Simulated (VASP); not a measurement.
Level of theory: PBE GGA, VASP's PBE PAW potentials (set 64) (plane waves; VASP).

A VASP calculation is set up with these files.

### KPOINTS
```
Automatic mesh
0
gamma
 3 3 1
0 0 0
```

### INCAR
```
# general
SYSTEM  = Si in layer 5 of a Ge(100) film
PREC    = Normal
ENCUT   = 450
LREAL   = Auto   # projection in real space or not
LASPH   = .TRUE.   # aspherical one-centre terms
SYMPREC = 1E-4

# electronic loop
EDIFF   = 1E-6   # SCF stop (eV)
NELM    = 100   # most electronic steps
NELMIN  = 4
ALGO    = Normal
LMAXMIX = 4   # l cut-off of mixed one-centre charges

# smearing
ISMEAR  = 0
SIGMA   = 0.05

# functional
GGA     = PE

# output
LWAVE   = .FALSE.
LCHARG  = .FALSE.
LORBIT  = 11   # lm-projected
LVHAR   = .TRUE.

# other
LDIPOL  = .TRUE.
IDIPOL  = 3
DIPOL   = 0.5 0.5 0.5
```

POSCAR:
```
Si in layer 5 of a Ge(100) film
1
    8.1458700000     0.0000000000     0.0000000000
    0.0000000000     8.1458700000     0.0000000000
    0.0000000000     0.0000000000    31.3220000000
Ge Si H
43 1 16
Direct
  0.9990336253   0.9994643830   0.2716551299
  0.2495860282   0.0001872855   0.3163133965
  0.2496608317   0.2500267704   0.3621428353
  0.9996093179   0.2499509484   0.4080302424
  0.0012894884   0.0008100236   0.4541666423
  0.2505682549   0.0050184349   0.5008203152
  0.0053835509   0.2500434215   0.5912161742
  0.0010275485   0.0004503348   0.6376222730
  0.2500390024   0.9997895390   0.6838094122
  0.2497738712   0.2498194780   0.7287387160
  0.9989900267   0.5004943121   0.2716810400
  0.2494969072   0.5000588675   0.3163680891
  0.2498662100   0.7502845226   0.3621583407
  0.0015623050   0.7499683920   0.4085136076
  0.0016091308   0.4991542464   0.4541481519
  0.2507103763   0.4956820589   0.5009043388
  0.2507679449   0.7505892216   0.5456774843
  0.0010909980   0.7500852466   0.5918199158
  0.0009731490   0.4995014721   0.6376240090
  0.2500267139   0.4999776280   0.6837874688
  0.2499763236   0.7497675396   0.7288376434
  0.5001035743   0.9993265155   0.2716530644
  0.7496240574   0.9988804411   0.3167478226
  0.7497413591   0.2499520503   0.3621738319
  0.4994922718   0.2499367856   0.4080116122
  0.4996654957   0.0008615911   0.4541827766
  0.7508236705   0.0009411113   0.4998721877
  0.7513739340   0.2506102591   0.5459973872
  0.4968888601   0.2501012798   0.5911382646
  0.4991759000   0.0006380096   0.6376049733
  0.7500263492   0.0010120072   0.6831375004
  0.7498585565   0.2498176088   0.7284799443
  0.5000884315   0.5005893914   0.2717150759
  0.7496064547   0.5009628705   0.3167819637
  0.7499225580   0.7499282333   0.3630396821
  0.4983098253   0.7500361719   0.4084864245
  0.4996069976   0.4990862062   0.4541555234
  0.7509336431   0.5001023678   0.4997625480
  0.7508774940   0.7504900287   0.5457230428
  0.5001914563   0.7500459958   0.5917724050
  0.4991507930   0.4993614722   0.6376172993
  0.7500185839   0.4988047908   0.6831778219
  0.7497010826   0.7499677954   0.7276723369
  0.2509604463   0.2501985170   0.5460608940
  0.9983341325   0.1502100398   0.2414220996
  0.9996442648   0.8495924685   0.2411441705
  0.4001679012   0.2500599391   0.7590973609
  0.0992717855   0.2499615571   0.7590673136
  0.9995246919   0.6504001722   0.2411723550
  0.9983702650   0.3497226426   0.2414632901
  0.4003406443   0.7498489640   0.7592085269
  0.0992179505   0.7499297876   0.7590601856
  0.5013524325   0.1501755877   0.2414432452
  0.4999919901   0.8494955341   0.2411381169
  0.9003877349   0.2499634233   0.7587500859
  0.5990834782   0.2500308290   0.7586769148
  0.5000884802   0.6503742807   0.2411698319
  0.5012932911   0.3497835447   0.2414719238
  0.9002903287   0.7500902264   0.7580042765
  0.5991402288   0.7500403763   0.7579876934
```

POTCAR, in this order: Ge Si H (PBE.64 set). Program: vasp_std. Read from the step before: WAVECAR.

The run wrote:

**OSZICAR**
```
       N       E                     dE             d eps       ncg     rms          rms(c)
DAV:   1    -0.247317200673E+03   -0.24732E+03   -0.49820E-06  1428   0.181E-02    0.282E-03
DAV:   2    -0.247317198287E+03    0.23855E-05   -0.42852E-06  1268   0.241E-02    0.170E-03
DAV:   3    -0.247317197647E+03    0.64004E-06   -0.62204E-07  1140   0.867E-03    0.611E-04
DAV:   4    -0.247317197681E+03   -0.33475E-07   -0.82691E-07   852   0.205E-03
   1 F= -.24731720E+03 E0= -.24731720E+03  d E =-.131974E-11
```

File OUTCAR:
```
------------------------ aborting loop because EDIFF is reached ----------------------------------------
  FORCE on cell =-STRESS in cart. coord.  units (eV):
  Direction    XX          YY          ZZ          XY          YZ          ZX
  --------------------------------------------------------------------------------------
  Total        9.7409391     10.1921820     -1.4734660     -0.0184222      0.0519444     -0.0954091
  in kB        7.5090842      7.8569379     -1.1358638     -0.0142013      0.0400429     -0.0735489
  external PRESSURE =       4.7433861 kB  Pullay stress =       0.0000000 kB
  volume of cell :     2078.38
      direct lattice vectors                 reciprocal lattice vectors
     8.145870000  0.000000000  0.000000000     0.122761596  0.000000000  0.000000000
     0.000000000  8.145870000  0.000000000     0.000000000  0.122761596  0.000000000
     0.000000000  0.000000000 31.322000000     0.000000000  0.000000000  0.031926441
 POSITION                                       TOTAL-FORCE (eV/Angst)
 -----------------------------------------------------------------------------------
      8.13800      8.14151      8.50878         0.007825      0.006175      0.009031
      2.03310      0.00153      9.90757        -0.007384     -0.001539      0.002967
      2.03370      2.03669     11.34304         0.000907     -0.003028      0.012803
      8.14269      2.03607     12.78032         0.008701     -0.003267     -0.010263
      0.01050      0.00660     14.22541         0.004930     -0.006660      0.000926
      2.04110      0.04088     15.68669         0.003248      0.006655      0.003151
      0.04385      2.03682     18.51807        -0.010867      0.001125      0.006583
      0.00837      0.00367     19.97160         0.001854      0.008284     -0.004503
      2.03679      8.14416     21.41828         0.004358     -0.007631     -0.006265
      2.03463      2.03500     22.82555        -0.009969      0.000322      0.003707
      8.13764      4.07696      8.50959         0.019211     -0.001351      0.011880
      2.03237      4.07341      9.90928        -0.001988      0.010070      0.009239
      2.03538      6.11172     11.34352         0.000154     -0.012967     -0.014782
      0.01273      6.10915     12.79546         0.002861      0.009977      0.006175
      0.01311      4.06605     14.22483         0.004464      0.011686      0.003663
      2.04225      4.03776     15.68933         0.006370     -0.011554      0.002622
      2.04272      6.11420     17.09171        -0.000293     -0.002931      0.000211
      0.00889      6.11010     18.53698         0.000591     -0.000345     -0.014343
      0.00793      4.06887     19.97166         0.004695      0.001559     -0.000941
      2.03669      4.07275     21.41759        -0.000459     -0.003797     -0.003260
      2.03627      6.10751     22.82865         0.001847      0.001529      0.011746
      4.07378      8.14038      8.50872        -0.008727      0.000503      0.016028
      6.10634      8.13675      9.92118        -0.007812      0.000860     -0.010868
      6.10730      2.03608     11.34401        -0.006486      0.002134      0.009943
      4.06880      2.03595     12.77974         0.011392      0.000653     -0.012556
      4.07021      0.00702     14.22591        -0.000970     -0.002542     -0.003152
      6.11611      0.00767     15.65700         0.001039     -0.005178      0.000301
      6.12059      2.04144     17.10173         0.011187      0.009554     -0.007096
      4.04759      2.03729     18.51563        -0.000436     -0.003494     -0.008638
      4.06622      0.00520     19.97106         0.000010     -0.004078     -0.005019
      6.10962      0.00824     21.39723        -0.002366      0.002885     -0.018616
      6.10825      2.03498     22.81745         0.009452      0.003926      0.017146
      4.07366      4.07774      8.51066        -0.014257     -0.003347      0.019823
      6.10620      4.08078      9.92224        -0.006968     -0.005494     -0.009464
      6.10877      6.10882     11.37113        -0.006198      0.000662      0.018775
      4.05917      6.10970     12.79461         0.000044     -0.001249      0.017958
      4.06973      4.06549     14.22506        -0.007278      0.009289     -0.006840
      6.11701      4.07377     15.65356         0.009915     -0.000566      0.000370
      6.11655      6.11339     17.09314         0.000443      0.000418     -0.005895
      4.07449      6.10978     18.53550        -0.000129     -0.002986     -0.007533
      4.06602      4.06773     19.97145         0.002268      0.010671     -0.003094
      6.10955      4.06320     21.39850        -0.002834     -0.010421     -0.015515
      6.10697      6.10914     22.79215        -0.000590     -0.001341     -0.020252
      2.04429      2.03808     17.10372         0.012977      0.004133      0.008449
      8.13230      1.22359      7.56182        -0.004944      0.008682      0.005851
      8.14297      6.92067      7.55312        -0.002903     -0.004840      0.002412
      3.25972      2.03696     23.77645        -0.001391     -0.001148     -0.004125
      0.80866      2.03615     23.77551         0.000679     -0.000453     -0.007999
      8.14200      5.29808      7.55400        -0.003754      0.001992      0.003598
      8.13259      2.84880      7.56311        -0.004269     -0.009351      0.004946
      3.26112      6.10817     23.77993        -0.003560     -0.000243     -0.001639
      0.80822      6.10883     23.77528        -0.004857     -0.000767     -0.000471
      4.08395      1.22331      7.56249         0.000844      0.006335      0.007347
      4.07287      6.91988      7.55293        -0.001367     -0.005679      0.000985
      7.33444      2.03617     23.76557         0.001724     -0.000689     -0.000562
      4.88006      2.03672     23.76328        -0.002872     -0.001288     -0.004543
      4.07366      5.29786      7.55392        -0.000757      0.003614      0.003956
      4.08347      2.84929      7.56338        -0.000041     -0.003282      0.012061
      7.33365      6.11014     23.74221        -0.014067     -0.000316     -0.013596
      4.88052      6.10973     23.74169         0.006804      0.000131     -0.012819
 -----------------------------------------------------------------------------------
    total drift:                                0.066215     -0.007770      0.143718
  FREE ENERGIE OF THE ION-ELECTRON SYSTEM (eV)
  ---------------------------------------------------
  free  energy   TOTEN  =      -247.3171976808 eV

  energy  without entropy=     -247.3171976808  energy(sigma->0) =     -247.31719768

 total charge

# of ion       s       p       d       tot
------------------------------------------
    1        1.101   1.369   0.081   2.551
    2        1.120   1.241   0.054   2.415
    3        1.127   1.218   0.055   2.401
    4        1.130   1.216   0.055   2.401
    5        1.131   1.211   0.055   2.397
    6        1.127   1.221   0.055   2.403
    7        1.126   1.222   0.055   2.402
    8        1.127   1.215   0.055   2.396
    9        1.120   1.239   0.054   2.413
   10        1.102   1.367   0.081   2.550
   11        1.101   1.369   0.081   2.551
   12        1.120   1.241   0.054   2.414
   13        1.127   1.219   0.055   2.401
   14        1.130   1.214   0.055   2.398
   15        1.131   1.211   0.055   2.397
   16        1.127   1.220   0.055   2.402
   17        1.131   1.207   0.054   2.392
   18        1.130   1.213   0.055   2.397
   19        1.127   1.215   0.055   2.396
   20        1.120   1.240   0.054   2.413
   21        1.102   1.366   0.081   2.549
   22        1.101   1.369   0.081   2.551
   23        1.120   1.240   0.054   2.414
   24        1.127   1.218   0.055   2.400
...
```
(Selected blocks of OUTCAR.)

### OUTCAR
```
 val. band max:       -0.5766096278   @ k =   0.0000   0.0000   0.0000

 cond. band min:      -0.0950013884   @ k =   0.0000   0.0000   0.0000


 Fermi energy:        -0.3275997956

 k-point     1 :       0.0000    0.0000    0.0000
  band No.  band energies     occupation
      1     -12.5333      2.00000
      2     -12.2681      2.00000
      3     -11.8021      2.00000
      4     -11.1675      2.00000
      5     -10.9037      2.00000
      6     -10.8923      2.00000
      7     -10.8281      2.00000
      8     -10.8161      2.00000
      9     -10.8061      2.00000
     10     -10.7933      2.00000
     11     -10.7366      2.00000
     12     -10.7241      2.00000
     13     -10.7203      2.00000
     14     -10.6368      2.00000
     15     -10.3818      2.00000
     16     -10.0934      2.00000
     17     -10.0932      2.00000
     18      -9.4232      2.00000
     19      -9.2670      2.00000
     20      -9.2635      2.00000
     21      -8.9550      2.00000
     22      -8.9520      2.00000
     23      -8.9386      2.00000
     24      -8.9312      2.00000
     25      -8.9096      2.00000
     26      -8.9052      2.00000
     27      -8.8944      2.00000
     28      -8.8856      2.00000
     29      -8.7582      2.00000
     30      -8.3671      2.00000
     31      -7.5887      2.00000
     32      -7.5643      2.00000
     33      -7.4816      2.00000
     34      -7.4432      2.00000
     35      -7.2721      2.00000
     36      -7.2629      2.00000
     37      -7.1263      2.00000
     38      -7.0471      2.00000
     39      -6.9995      2.00000
     40      -6.8856      2.00000
     41      -6.7909      2.00000
     42      -6.0117      2.00000
     43      -5.9949      2.00000
     44      -5.8632      2.00000
     45      -5.8486      2.00000
     46      -5.8173      2.00000
     47      -4.6892      2.00000
     48      -4.6863      2.00000
     49      -4.3985      2.00000
     50      -3.8594      2.00000
     51      -3.8573      2.00000
...
```

This is a single-point run at fixed atoms. Its electronic loop converged, and the largest force left on an atom is 0.025 eV/Å.

The cell is a thin slab with vacuum, built from Ge (diamond).
